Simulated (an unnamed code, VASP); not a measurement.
# BN: VASP beside the unnamed code

One calculation is typed for both programs; each brings its own data sets. How far apart do they land? The cell is generated by rule, not measured, and may not be a known phase. The two relaxations start from unlike cells of this crystal (the structure described is the unnamed code's start), so only their ends are compared.

Calculated with the unnamed code; plane waves, with VASP 6.6.1 beside it; PBEsol.

The structure was built from a prototype and need not be the compound's stable phase.

## (1) Set-up

The structure is cubic, space group Pm-3m (No. 221). Conventional cell: a = 2.114 Å, b = 2.114 Å, c = 2.114 Å, α = 90.00°, β = 90.00°, γ = 90.00°. B has 8 N at 1.83 Å nearest. N has 8 B at 1.83 Å nearest. Farther neighbours and most contacts between anions are not listed.

## (2) the unnamed code: relaxation of cell and atoms, PBEsol

The unnamed code runs on its PAW soft_1 files.

The relaxed volume is the usual yardstick between codes: in a stiff, nearly cubic crystal its relative difference is about their pressure difference at one cell divided by the bulk modulus.

Input file input.yaml:

```yaml
crystal:
  lattice:
    - [2.11356, 0.0, 0.0]
    - [0.0, 2.11356, 0.0]
    - [0.0, 0.0, 2.11356]
  atoms:
    - { symbol: B, position: [0.0, 0.0, 0.0] }
    - { symbol: "N", position: [0.5, 0.5, 0.5] }
kpoints:
  mp_grid: { grid: [10, 10, 10] }
hamiltonian:
  xc: pbesol
  pseudopotentials: { kind: paw, paw: { folder: soft_1 }, xc_functional: pbe }
scf:
  occupations: { method: gaussian, width: 0.1 }
output:
  forces: true
  stress: true
  eigenvalues: true
relax:
  adjacent_minimum: "off"
  f_tol: 0.05
  max_steps: 80
  cell: { stress_tol: 0.5 }
```

Run with:

```bash
> dft run input.yaml --threads 4 --pin off --max-ram 10240MiB --backend cpu --events-out ev --progress --plain --runs-dir out
```

Numbers of over 12 decimals in the logs are rounded to 6 here.

The log of the run:

```text
The last accepted step is kept in <dir> (removed where the run ends without a failure and the disk answers)
Engine: dft, x86_64-unknown-linux-gnu
Pseudopotentials: kind: paw
Pseudopotential: B, paw, valence charge 3, recommended cutoff 420 eV (normal), soft_1/B.paw
Pseudopotential: N, paw, valence charge 5, recommended cutoff 420 eV (normal), soft_1/N.paw
Functional definition: PBEsol
  exchange = pbesol_x
  correlation = pbesol_c
Crystal: 2 atoms, lattice volume = 9.442 Å³
Basis set: ecut = 420 eV, 179 PW (Γ), exchange–correlation on 30×30×30 points (8 copies of the dense FFT grid, shifted against one another)
Bands: 8, of which v1, the nominal top of the filled ones, is band 4 counted from 1 (3 counted from 0)
Symmetry: 48 space group operations
Space group: Pm-3m (ITA 221), of the structure as read, at distance tolerance 2.1e-5 Å
k-points: 56 of 1000
Non-local potential: B, projectors of the file, l = 0: 2, l = 1: 2, l = 2: 1
Non-local potential: N, projectors of the file, l = 0: 2, l = 1: 2, l = 2: 1
PAW form: soft (Blöchl's): semilocal exchange-correlation on the pseudo side does not see the compensation charge
PAW frozen core: B, regenerated for the run's functional, and the local potential with it (the file was generated under x = pbe(κ = 0.804, μ = 0.219515), c = pbe(β = 0.066725))
PAW frozen core: N, regenerated for the run's functional, and the local potential with it (the file was generated under x = pbe(κ = 0.804, μ = 0.219515), c = pbe(β = 0.066725))
PAW one-centre angular grid: B, 110 points (default); XC on 64 Gauss nodes
PAW one-centre angular grid: N, 110 points (default); XC on 64 Gauss nodes
Initial density: superposition of atomic densities (chi_scale 0.1, normalization cell, long waves kept (reshape's long-wave potential 0.00 eV rms))
Initial wavefunctions: pseudopotential atomic-orbital guess
Functional: x = pbesol(κ = 0.804, μ = 0.123457), c = pbesol(β = 0.046)
SCF iter   1: F=—  HF=-525.863568 eV  |F-HF|=—  |Δ(HF+E_count)|=         —  Δρ=9.52e-2  dr2=7.13e-1  ethr=3.10e-3  ⟨swp⟩=4.6  Hψ=2802  notcnv=0
preconditioner: auto → none  [insulator: Δε(μ)=0.110 eV  Ē_g=17.720 eV  σ=0.100 eV  W_gap=0.51  n_scr=0 (ndim 8)  ℏωp=34.2 eV  f_vac=0.000  D(μ)=0.41/eV (n_scr^D=0)  ε∞_Penn≈4.7]
SCF iter   2: F=—  HF=-525.732753 eV  |F-HF|=—  |Δ(HF+E_count)|=   1.31e-1  Δρ=3.98e-2  dr2=1.25e-1  ethr=3.10e-3  ⟨swp⟩=1.9  Hψ=1088  notcnv=0  defer=3
SCF iter   3: F=—  HF=-525.716944 eV  |F-HF|=—  |Δ(HF+E_count)|=   1.58e-2  Δρ=8.59e-3  dr2=5.20e-3  ethr=1.56e-3  ⟨swp⟩=2.3  Hψ=726  notcnv=0  defer=3
SCF iter   4: F=—  HF=-525.715949 eV  |F-HF|=—  |Δ(HF+E_count)|=   9.95e-4  Δρ=2.71e-3  dr2=6.40e-4  ethr=6.49e-5  ⟨swp⟩=1.9  Hψ=624  notcnv=0  defer=3
SCF iter   5: F=—  HF=-525.715844 eV  |F-HF|=—  |Δ(HF+E_count)|=   1.05e-4  Δρ=1.06e-3  dr2=9.88e-5  ethr=8.00e-6  ⟨swp⟩=1.0  Hψ=455  notcnv=0  defer=3
SCF iter   6: F=—  HF=-525.715795 eV  |F-HF|=—  |Δ(HF+E_count)|=   4.88e-5  Δρ=1.78e-4  dr2=2.81e-6  ethr=1.23e-6  ⟨swp⟩=1.0  Hψ=448  notcnv=0  defer=3
SCF iter   7: F=-525.715795 eV  HF=-525.715795 eV  |F-HF|=1.82e-8  |Δ(HF+E_count)|=   5.48e-7  Δρ=1.60e-5  dr2=2.30e-8  ethr=1.25e-9  ⟨swp⟩=3.3  Hψ=1651  notcnv=0
SCF 1 converged in 7 iterations: F = -525.715795 eV  dr2 = 2.30e-8
  greatest PAW one-centre occupation: 0.848 electrons in one spin orbital (limit 2), on the N atom at site 1 (counted from 0), in its partial waves of l = 0
relax step   1: F+E_penalty+E_count = -525.71579477 eV  Δ(F+E_penalty+E_count) = +0.000e0 eV  max|allowed force component| = 1.078e-29 eV/Å  Δτ_max = 0.0000 Å  P = +111.372 GPa  Ω = 9.442 Å³  (7 SCF iters, dr2 threshold 1.00e-7 eV, accepted)
[...]
relax step   5: F+E_penalty+E_count = -526.49457533 eV  Δ(F+E_penalty+E_count) = -3.183e-2 eV  max|allowed force component| = 1.726e-31 eV/Å  Δτ_max = 0.0000 Å  P = +2.875 GPa  Ω = 12.050 Å³  stress off target by 2.88e0 GPa  SCF on the basis re-selected at this cell (its energy is not comparable with the rows above)  (6 SCF iters)
[...]
relax step   6: F+E_penalty+E_count = -526.49539738 eV  Δ(F+E_penalty+E_count) = -8.220e-4 eV  max|allowed force component| = 8.053e-31 eV/Å  Δτ_max = 0.0000 Å  P = +0.251 GPa  Ω = 12.167 Å³  energy of the carried Pulay correction = -3.126e-4 eV  (6 SCF iters, dr2 threshold 2.00e-7 eV, accepted)
[...]
relax step   7: F+E_penalty+E_count = -526.49573190 eV  Δ(F+E_penalty+E_count) = -3.345e-4 eV  max|allowed force component| = 4.026e-31 eV/Å  Δτ_max = 0.0000 Å  P = +0.262 GPa  Ω = 12.167 Å³  stress off target by 2.62e-1 GPa  SCF on the basis re-selected at this cell (its energy is not comparable with the rows above)  (7 SCF iters)
basis re-selected at this cell: Δ(F+E_penalty+E_count) = -3.345e-4 eV, ΔP = +0.011 GPa vs the last step (what re-selecting the basis moved, of the pressure what is left beyond the Pulay correction that the steps carried, after the strain that the cell walked since its last selection, with what the two solves' SCF thresholds leave and, on support functions, any second-order correction that the steps lacked; it is no m [...]
SCF converged after 7 iterations
Free energy (F): -526.495732 eV
Harris-Foulkes:  -526.495732 eV  (|F-HF|=1.14e-13)
Internal energy: -526.490685 eV  (E = F + TS)
E sigma→0 (E₀):  -526.493209 eV
Entropy (-TS):   -0.005047 eV (-2.523 meV/atom)
Fermi energy:    12.923624 eV
--- Per-component energies (eV) ---
  E_band       = 38.714939
  E_kinetic    = 169.911957
  E_local      = -111.885912  (includes V_loc(G=0)·N_el)
  E_nonlocal   = 45.415209
  E_hartree    = 34.113615
  E_xc         = -90.138162
  E_vxc        = -111.786494  (∫ρ·V_xc dr)
  E_paw        = -196.658671  (= ΣΔE_a)
  E_vpaw       = -21.167786  (= ΣTr[D̂ρ^β])
  E_aug_tail   = 0.000736  (compensation charges beyond the density's cutoff)
  E_ewald      = -377.292267
  E_core_change = 0.042810  (= ΣΔE_core)
  E_smearing   = -0.005047  (= −TS)
  E_closure    = 0.000000  (closes the sum)
  Σ components = -526.495732   (vs F -526.495732, Δ=0.00e0)
--- Forces (eV/Å), atoms counted from 1 ---
  atom   1  B     -0.00000000     0.00000000     0.00000000
  atom   2  N      0.00000000    -0.00000000    -0.00000000
  max |Σ_I F_I| component: 7.72e-31 eV/Å
--- Stress (GPa, compression-positive) ---
        0.261594       0.000000       0.000000
        0.000000       0.261594       0.000000
        0.000000       0.000000       0.261594
  P = ⅓ Tr σ = 0.2616 GPa (2.616 kbar)
--- Band table (eV; the first three rows and the last of 56) ---
  k-point 0: bands = ["-8.4667", "10.8372", "10.8372", "10.8372", "14.9197", "24.3246", "24.3246", "24.3246"]
  k-point 1: bands = ["-8.2491", "9.3319", "11.0216", "11.0216", "15.5165", "23.4287", "24.0041", "24.0041"]
  k-point 2: bands = ["-7.6068", "6.4980", "11.5516", "11.5516", "16.2552", "22.5289", "23.0995", "23.0995"]
  k-point 55: bands = ["2.1431", "7.9199", "7.9199", "7.9199", "11.4755", "11.4755", "11.4755", "16.4055"]
--- Relaxed structure (5 steps of the walk, 5 accepted, 2 SCFs on fresh bases) ---
  F+E_penalty+E_count = -526.49573190 eV   max|allowed force component| = 4.026e-31 eV/Å   (the final SCF, on the basis selected at the relaxed cell)
  cell:  # Å, volume = 12.1668 Å³
    - [2.299987, 0, 0]
    - [0, 2.299987, 0]
    - [0, 0, 2.299987]
  atoms:
    - { symbol: B, position: [0, 0, 0] }
    - { symbol: N, position: [0.5, 0.5, 0.5] }
```

It took 1.2 s on 4 threads of Intel Xeon Platinum 8375C at 2.90GHz (Ice Lake), shared host; peak memory 0.31 GiB.

In the SCF lines HF is the Harris–Foulkes energy and dr2 the Hartree energy of the density residual, in eV; the loop may stop once dr2 is under the threshold and the program's other checks hold. Hψ counts applications of the Hamiltonian.

## (3) VASP: relaxation of cell and atoms, PBEsol

Its own start cell and the same functional, mesh and smearing now go to VASP, with its own data sets.

Lines of VASP's logs that name or quote its potential files are left out.

Input file INCAR:

```
SYSTEM = BN
PREC = Accurate
ENCUT = 600
EDIFF = 1E-07
NELM = 120
ISMEAR = 0
SIGMA = 0.1
LREAL = .FALSE.
ALGO = Normal
GGA = PS
NBANDS = 10
LORBIT = 11
LWAVE = .FALSE.
LCHARG = .FALSE.
ISIF = 3
IBRION = 2
NSW = 80
EDIFFG = -0.005
LASPH = .TRUE.
GGA_COMPAT = .FALSE.
NELMIN = 4
KPAR = 2
```

Input file POSCAR:

```
BN
1.0
    2.3012201861      0.0000000000      0.0000000000
    0.0000000000      2.3012201861      0.0000000000
    0.0000000000      0.0000000000      2.3012201861
B N
1 1
Direct
    0.0000000000      0.0000000000      0.0000000000
    0.5000000000      0.5000000000      0.5000000000
```

Input file KPOINTS:

```
Automatic mesh
0
Gamma
10 10 10
0 0 0
```

Potentials, in the order of the species: B and N (PBE family, release 64).

Run with:

```bash
> mpirun -np 2 vasp_std
```

The log of the run:

```text
[banner, memory and clock lines left out]
running    2 mpi-ranks, on    1 nodes
 distrk:  each k-point on    1 cores,    2 groups
 distr:  one band on    1 cores,    1 groups

 POSCAR found type information on POSCAR B N
 POSCAR found :  2 types and       2 ions
|                                                                             |
|               ----> ADVICE to this user running VASP <----                  |
|                                                                             |
|     You enforced a specific xc type in the INCAR file but a different       |
|     [... a line on the potential file left out ...]
|     I HOPE YOU KNOW WHAT YOU ARE DOING!                                     |
|                                                                             |

 LDA part: xc-table for (Slater+PW92), standard interpolation
 POSCAR, INCAR and KPOINTS ok, starting setup
 FFT: planning ... GRIDC
 FFT: planning ... GRID_SOFT
 FFT: planning ... GRID
 WAVECAR not read
 entering main loop
       N       E                     dE             d eps       ncg     rms          rms(c)
DAV:   1     0.147744390845E+02    0.14774E+02   -0.54104E+03  1152   0.896E+02
DAV:   2    -0.109196621859E+02   -0.25694E+02   -0.24465E+02  1476   0.167E+02
DAV:   3    -0.114703308182E+02   -0.55067E+00   -0.54911E+00  1292   0.209E+01
DAV:   4    -0.114710936268E+02   -0.76281E-03   -0.76274E-03  1254   0.837E-01
DAV:   5    -0.114710941793E+02   -0.55250E-06   -0.55281E-06  1262   0.241E-02    0.471E+00
DAV:   6    -0.110637728607E+02    0.40732E+00   -0.41640E+00  1224   0.958E+00    0.224E+00
DAV:   7    -0.110190086784E+02    0.44764E-01   -0.28587E-01  1216   0.324E+00    0.112E+00
DAV:   8    -0.110174916205E+02    0.15171E-02   -0.12590E-02  1202   0.105E+00    0.298E-01
DAV:   9    -0.110171926932E+02    0.29893E-03   -0.31196E-04  1232   0.157E-01    0.624E-02
DAV:  10    -0.110171828074E+02    0.98858E-05   -0.43408E-05  1222   0.563E-02    0.581E-03
DAV:  11    -0.110171822218E+02    0.58563E-06   -0.37123E-06  1270   0.102E-02    0.121E-03
DAV:  12    -0.110171823139E+02   -0.92137E-07   -0.69711E-08   692   0.261E-03
   1 F= -.11017182E+02 E0= -.11014662E+02  d E =-.110172E+02
 curvature:   0.00 expect dE= 0.000E+00 dE for cont linesearch  0.000E+00
 trial: gam= 0.00000 g(F)=  0.000E+00 g(S)=  0.315E-04 ort = 0.000E+00 (trialstep = 0.100E+01)
 search vector abs. value=  0.315E-04
 bond charge predicted
       N       E                     dE             d eps       ncg     rms          rms(c)
DAV:   1    -0.110172375735E+02   -0.55352E-04   -0.10834E-03  1150   0.274E-01    0.511E-02
DAV:   2    -0.110171971069E+02    0.40467E-04   -0.33829E-04  1208   0.102E-01    0.139E-02
DAV:   3    -0.110171926111E+02    0.44959E-05   -0.21032E-05  1190   0.289E-02    0.689E-03
DAV:   4    -0.110171915207E+02    0.10903E-05   -0.14089E-06  1230   0.933E-03    0.134E-03
DAV:   5    -0.110171915319E+02   -0.11114E-07   -0.67647E-08   646   0.187E-03
   2 F= -.11017192E+02 E0= -.11014671E+02  d E =-.921793E-05
 trial-energy change:   -0.000009  1 .order   -0.000009   -0.000031    0.000014
 step:   0.6948(harm=  0.6948)  dis= 0.00000  next Energy=   -11.017193 (dE=-0.109E-04)
 reached required accuracy - stopping structural energy minimisation
```

Parts of OUTCAR (step 3):

```text
ion  position               nearest neighbor table
   1  0.000  0.000  0.000-
   2  0.500  0.500  0.500-

  LATTYP: Found a simple cubic cell.
 ALAT       =     2.3012201861

 Subroutine GETGRP returns: Found 48 space group operations
 (whereof 48 operations were pure point group operations)

The static configuration has the point symmetry O_h .

 Found     56 irreducible k-points:

   k-points           NKPTS =     56   k-points in BZ     NKDIM =     56   number of bands    NBANDS=     10

   dimension x,y,z NGX =    18 NGY =   18 NGZ =   18
   dimension x,y,z NGXF=    36 NGYF=   36 NGZF=   36

   ENCUT  =  600.0 eV  44.10 Ry    6.64 a.u.   4.60  4.60  4.60*2*pi/ulx,y,z

   NELECT =       8.0000    total number of electrons

 k-points in reciprocal lattice and weights: Automatic mesh
   0.00000000  0.00000000  0.00000000       0.001
   0.10000000  0.00000000  0.00000000       0.006
   0.20000000  0.00000000  0.00000000       0.006
   0.30000000  0.00000000  0.00000000       0.006
   0.40000000  0.00000000  0.00000000       0.006
   0.50000000  0.00000000  0.00000000       0.003
   0.10000000  0.10000000  0.00000000       0.012
   0.20000000  0.10000000  0.00000000       0.024
   0.30000000  0.10000000  0.00000000       0.024
[...]
0.50000000  0.50000000  0.40000000       0.006
   0.50000000  0.50000000  0.50000000       0.001

 average (electrostatic) potential at core
       1 -26.0175       2 -60.5675

 E-fermi :   9.2767

 k-point     1 :       0.0000    0.0000    0.0000
  band No.  band energies     occupation
      1     -12.1099      2.00000
      2       7.1932      2.00000
      3       7.1932      2.00000
      4       7.1932      2.00000
      5      11.2853      0.00000
      6      20.6818      0.00000
      7      20.6818      0.00000
      8      20.6818      0.00000
      9      21.3547      0.00000
    ...

 k-point     2 :       0.1000    0.0000    0.0000
  band No.  band energies     occupation
      1     -11.8924      2.00000
      2       5.6881      2.00000
      3       7.3778      2.00000
      4       7.3778      2.00000
      5      11.8804      0.00000
      6      19.7822      0.00000
      7      20.3613      0.00000
      8      20.3613      0.00000
      9      21.6379      0.00000
    ...

 k-point     3 :       0.2000    0.0000    0.0000
  band No.  band energies     occupation
      1     -11.2510      2.00000
      2       2.8526      2.00000
      3       7.9069      2.00000
      4       7.9069      2.00000
      5      12.6172      0.00000
      6      18.8817      0.00000
      7      19.4558      0.00000
      8      19.4558      0.00000
      9      22.4864      0.00000
    ...

  Total        0.0091633      0.0091633      0.0091633      0.0000000     -0.0000000      0.0000000
  in kB        1.2065442      1.2065442      1.2065442      0.0000000     -0.0000000      0.0000000
  external PRESSURE =       1.2065442 kB  Pullay stress =       0.0000000 kB

  energy-cutoff  :      600.00
  volume of cell :       12.17
      direct lattice vectors                 reciprocal lattice vectors
     2.300062355  0.000000000  0.000000000     0.434770822 -0.000000000  0.000000000
     0.000000000  2.300062355  0.000000000    -0.000000000  0.434770822 -0.000000000
    -0.000000000  0.000000000  2.300062355    -0.000000000 -0.000000000  0.434770822

 POSITION                                       TOTAL-FORCE (eV/Angst)
 -----------------------------------------------------------------------------------
      0.00000      0.00000      0.00000         0.000000     -0.000000      0.000000
      1.15003      1.15003      1.15003        -0.000000      0.000000     -0.000000
 -----------------------------------------------------------------------------------
    total drift:                                0.000000     -0.000000      0.000000

  FREE ENERGIE OF THE ION-ELECTRON SYSTEM (eV)
  ---------------------------------------------------
  free  energy   TOTEN  =       -11.0171915319 eV

  energy  without entropy=      -11.0121499610  energy(sigma->0) =      -11.01467075

 reached required accuracy - stopping structural energy minimisation

 total charge
# of ion       s       p       d       tot
------------------------------------------
    1        0.625   0.833   0.000   1.458
    2        1.338   2.238   0.000   3.577
--------------------------------------------------
tot          1.963   3.071   0.000   5.034

[... 3 further parts left out ...]
```

## (4) Comparison

Known differences besides the potentials themselves: the cutoff is 420 eV in the unnamed code and 600 eV in VASP; the unnamed code makes its cores anew for this functional, VASP keeps those of its PBE data sets; the unnamed code adds a Pulay correction to the stress that steers its cell, VASP none. Total energies have different zeros and are not compared.

Both answers:

```
                                         quantity  unnamed  VASP  difference
                                      volume (Å³)   12.17  12.17     -0.01 %
edge a after relaxation, in the typed setting (Å)   2.300  2.300     +0.00 %
```

## (5) Outcome

| Quantity | Value |
| --- | --- |
| difference in volume (relaxation of cell and atoms, PBEsol) | -0.0099 % |

What this shows: The difference in volume is -0.0099 % (relaxation of cell and atoms, PBEsol), within the 1.2 % picked in this series as the mark of a large difference, as far as the stopping tolerances let one tell. 2 further pairs of this series are not shown here. How closely two codes agree says nothing of how well the functional describes the real material.

[Lines on the potential files, build, host, timing and source positions are cut from VASP's logs without a mark.]

[Logs are printed without paths, hosts, clocks, repeated set-up lines and the standing remarks that a program may print on its own settings, such as how far it seeks lower states.]

[Hosts, paths, dates, database ids (printed as entryN), source tags and the programs' standing remarks are cut or masked in the printed files.]

[VASP runs that did not converge can be left out without a line of their own.]
